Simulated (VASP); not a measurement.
A cell of FeAl (CsCl type) near equilibrium:

```
AlFe
1.0
    2.86726     0.00000     0.00000
    0.00000     2.86726     0.00000
    0.00000     0.00000     2.86726
Al Fe
1 1
Direct
  0.50000   0.50000   0.50000
  0.00000   0.00000   0.00000
```

All values below come from PBE GGA, VASP's PBE PAW potentials (set 64) (plane waves; VASP).

```
run               ΔE (meV/atom)   σxx   σyy   σzz  largest shear component, with its sign (GPa)  largest force (eV/Å)
----------------  -------------  ----  ----  ----  --------------------------------------------  --------------------
as it is                    0.0  0.23  0.23  0.23                                          0.00                 0.000
after one change           46.0  2.48  2.48  0.66                                          0.00                 1.221
```
Stress is in GPa, positive when the cell is compressed.

### Question
What was changed between the two runs?
A) atom 1 (Al) moved by -0.050 Å along z
B) atom 2 (Fe) moved by 0.050 Å along y
C) isotropic strain of +0.5 %
D) atom 1 (Al) moved by -0.150 Å along z

### Answer
D, atom 1 (Al) moved by -0.150 Å along z

The compound is FeAl in the CsCl type structure. The run is not spin-polarised, so no magnetic state was tried. The electron count is odd and the run is not spin-polarised, which forces a metal.
